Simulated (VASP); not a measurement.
These are PBEsol GGA, VASP's PBE PAW potentials (set 64) (plane waves; VASP) values and carry that method's errors.

VASP input:

### KPOINTS
```
Automatic
0
G
  9 9 9
0 0 0
```

File POSCAR:
```
K
1.0
 -2.6048430441   2.6048430441   2.6048430441
  2.6048430441  -2.6048430441   2.6048430441
  2.6048430441   2.6048430441  -2.6048430441
K
1
Cartesian
  0.0000000000   0.0000000000   0.0000000000
```

INCAR:
```
! general
SYSTEM=K
PREC  =Accurate
ENCUT =480   ! plane-wave cut-off (eV)
LREAL =F   ! projection in real space or not
LASPH =T

! electronic loop
EDIFF =1E-6
NELM  =100
ALGO  =Normal   ! blocked Davidson

! smearing
ISMEAR=1   ! Methfessel-Paxton
SIGMA =0.1

! functional
GGA   =PS   ! PBEsol

! ions
IBRION=2   ! conjugate gradients
NSW   =60
ISIF  =3   ! ions, shape and volume
EDIFFG=-0.01   ! ionic stop

! output
LWAVE =F
LCHARG=F
```

POTCAR, in this order: K_sv (PBE.64 set). Program: vasp_std.

What VASP printed:

**OUTCAR**
```
 ion  position               nearest neighbor table
   1  0.000  0.000  0.000-
  LATTYP: Found a body centered cubic cell.
 ALAT       =     5.2096860882
 Subroutine PRICEL returns:
 Original cell was already a primitive cell.
 Subroutine GETGRP returns: Found 48 space group operations
The static configuration has the point symmetry O_h .
The dynamic configuration has the point symmetry O_h .
 Subroutine INISYM returns: Found 48 space group operations
 Subroutine IBZKPT returns following result:
 Found     35 irreducible k-points:

 Following reciprocal coordinates:
            Coordinates               Weight
  0.000000  0.000000  0.000000      1.000000
  0.111111  0.000000  0.000000     12.000000
  0.222222  0.000000  0.000000     12.000000
  0.333333  0.000000  0.000000     12.000000
  0.444444  0.000000  0.000000     12.000000
  0.111111  0.111111  0.000000     24.000000
  0.222222  0.111111  0.000000     48.000000
  0.333333  0.111111  0.000000     48.000000
  0.444444  0.111111  0.000000     24.000000
  0.222222  0.222222  0.000000     24.000000
  0.333333  0.222222  0.000000     48.000000
  0.333333  0.333333  0.000000      8.000000
  0.111111  0.111111  0.111111      8.000000
  0.222222  0.111111  0.111111     24.000000
  0.333333  0.111111  0.111111     24.000000
 -0.111111  0.111111  0.111111      6.000000
  0.222222  0.222222  0.111111     24.000000
  0.333333  0.222222  0.111111     24.000000
 -0.222222  0.222222  0.111111     24.000000
 -0.333333  0.333333  0.111111     24.000000
 -0.222222  0.333333  0.111111     24.000000
 -0.444444  0.444444  0.111111     24.000000
 -0.333333  0.444444  0.111111     48.000000
 -0.444444 -0.444444  0.111111     24.000000
 -0.333333 -0.444444  0.111111     24.000000
  0.222222  0.222222  0.222222      8.000000
 -0.222222  0.222222  0.222222      6.000000
 -0.333333  0.333333  0.222222     24.000000
 -0.444444  0.444444  0.222222     24.000000
 -0.333333  0.444444  0.222222     24.000000
 -0.444444 -0.444444  0.222222     24.000000
 -0.333333  0.333333  0.333333      6.000000
 -0.444444  0.444444  0.333333     24.000000
 -0.444444 -0.444444  0.333333      8.000000
 -0.444444  0.444444  0.444444      6.000000
   k-points           NKPTS =     35   k-points in BZ     NKDIM =     35   number of bands    NBANDS=      8
   number of dos      NEDOS =    301   number of ions     NIONS =      1
   total plane-waves  NPLWV =  32768
   dimension x,y,z NGX =    32 NGY =   32 NGZ =   32
   dimension x,y,z NGXF=    64 NGYF=   64 NGZF=   64
   ions per type =               1
   PREC   = accura    normal or accurate (medium, high low for compatibility)
   ISTART =      0    job   : 0-new  1-cont  2-samecut
   ICHARG =      2    charge: 1-file 2-atom 10-const
   ISPIN  =      1    spin polarized calculation?
   LNONCOLLINEAR =      F non collinear calculations
   LSORBIT =      F    spin-orbit coupling
   INIWAV =      1    electr: 0-lowe 1-rand  2-diag
   ENCUT  =  480.0 eV  35.28 Ry    5.94 a.u.   8.06  8.06  8.06*2*pi/ulx,y,z
   NELM   =    100;   NELMIN=  2; NELMDL= -5     # of ELM steps
   EDIFF  = 0.1E-05   stopping-criterion for ELM
   LREAL  =      F    real-space projection
   NLSPLINE    = F    spline interpolate recip. space projectors
   LMAXMIX     =    2 max onsite mixed and CHGCAR
   VOSKOWN=      0    Vosko Wilk Nusair interpolation
   EDIFFG = -.1E-01   stopping-criterion for IOM
   NSW    =     60    number of steps for IOM
   NBLOCK =      1;   KBLOCK =     60    inner block; outer block
   IBRION =      2    ionic relax: 0-MD 1-quasi-New 2-CG
   NFREE  =      1    steps in history (QN), initial steepest desc. (CG)
...
```

OSZICAR:
```
       N       E                     dE             d eps       ncg     rms          rms(c)
DAV:   1     0.433027915765E+02    0.43303E+02   -0.35088E+03   560   0.812E+02
DAV:   2     0.119669242093E+00   -0.43183E+02   -0.42902E+02   560   0.207E+02
DAV:   3    -0.111606427269E+01   -0.12357E+01   -0.12353E+01   912   0.328E+01
DAV:   4    -0.113870915222E+01   -0.22645E-01   -0.22644E-01   824   0.318E+00
DAV:   5    -0.113895809781E+01   -0.24895E-03   -0.24893E-03   984   0.223E-01    0.204E+00
DAV:   6    -0.113693801786E+01    0.20201E-02   -0.37137E-03   888   0.506E-01    0.133E+00
DAV:   7    -0.113647729439E+01    0.46072E-03   -0.68049E-03   896   0.618E-01    0.941E-02
DAV:   8    -0.113647138789E+01    0.59065E-05   -0.48511E-04   856   0.293E-01    0.259E-02
DAV:   9    -0.113648315942E+01   -0.11772E-04   -0.21373E-05   936   0.398E-02    0.927E-03
DAV:  10    -0.113648432436E+01   -0.11649E-05   -0.16503E-06   760   0.127E-02    0.309E-03
DAV:  11    -0.113648410267E+01    0.22169E-06   -0.53686E-08   568   0.327E-03
   1 F= -.11364841E+01 E0= -.11363315E+01  d E =-.113648E+01
```

OUTCAR:
```
------------------------ aborting loop because EDIFF is reached ----------------------------------------
  FORCE on cell =-STRESS in cart. coord.  units (eV):
  Direction    XX          YY          ZZ          XY          YZ          ZX
  --------------------------------------------------------------------------------------
  Total       -0.0020533     -0.0020533     -0.0020533     -0.0000000      0.0000000      0.0000000
  in kB       -0.0465329     -0.0465329     -0.0465329     -0.0000000      0.0000000      0.0000000
  external PRESSURE =      -0.0465329 kB  Pullay stress =       0.0000000 kB
  volume of cell :       70.70
      direct lattice vectors                 reciprocal lattice vectors
    -2.604843044  2.604843044  2.604843044     0.000000000  0.191950145  0.191950145
     2.604843044 -2.604843044  2.604843044     0.191950145  0.000000000  0.191950145
     2.604843044  2.604843044 -2.604843044     0.191950145  0.191950145  0.000000000
 POSITION                                       TOTAL-FORCE (eV/Angst)
 -----------------------------------------------------------------------------------
      0.00000      0.00000      0.00000        -0.000000     -0.000000      0.000000
 -----------------------------------------------------------------------------------
    total drift:                                0.000000      0.000000     -0.000000
  FREE ENERGIE OF THE ION-ELECTRON SYSTEM (eV)
  ---------------------------------------------------
  free  energy   TOTEN  =        -1.1364841027 eV

  energy  without entropy=       -1.1360263443  energy(sigma->0) =       -1.13633152

 reached required accuracy - stopping structural energy minimisation
```
(Selected blocks of OUTCAR.)

### OUTCAR
```
 val. band max:       -0.1450733311   @ k =  -0.3333   0.4444   0.1111

 cond. band min:      -0.0359333134   @ k =   0.4444   0.0000   0.0000


 Fermi energy:        -0.0913758098

 k-point     1 :       0.0000    0.0000    0.0000
  band No.  band energies     occupation
      1     -32.0507      2.00000
      2     -15.5572      2.00000
      3     -15.5572      2.00000
      4     -15.5572      2.00000
      5      -2.2969      2.00000
      6       4.2526      0.00000
      7       4.2526      0.00000
      8       4.2526      0.00000

 k-point     2 :       0.1111    0.0000    0.0000
  band No.  band energies     occupation
      1     -32.0501      2.00000
      2     -15.5665      2.00000
      3     -15.5602      2.00000
      4     -15.5571      2.00000
      5      -2.1386      2.00000
      6       3.9958      0.00000
      7       4.0562      0.00000
      8       4.3811      0.00000

 k-point     3 :       0.2222    0.0000    0.0000
  band No.  band energies     occupation
      1     -32.0486      2.00000
      2     -15.5902      2.00000
      3     -15.5681      2.00000
      4     -15.5571      2.00000
      5      -1.6771      2.00000
      6       3.1360      0.00000
      7       3.6608      0.00000
      8       4.7599      0.00000

 k-point     4 :       0.3333    0.0000    0.0000
  band No.  band energies     occupation
      1     -32.0469      2.00000
      2     -15.6167      2.00000
      3     -15.5770      2.00000
      4     -15.5571      2.00000
      5      -0.9524      2.00000
      6       2.0956      0.00000
      7       3.3121      0.00000
      8       5.0432      0.00000

 k-point     5 :       0.4444    0.0000    0.0000
  band No.  band energies     occupation
      1     -32.0457      2.00000
      2     -15.6338      2.00000
      3     -15.5828      2.00000
      4     -15.5571      2.00000
      5      -0.0359      0.20297
      6       1.0382     -0.00000
      7       3.1196      0.00000
...
```

The compound is K in the bcc structure. It was relaxed first. The start is the result of an earlier pass.
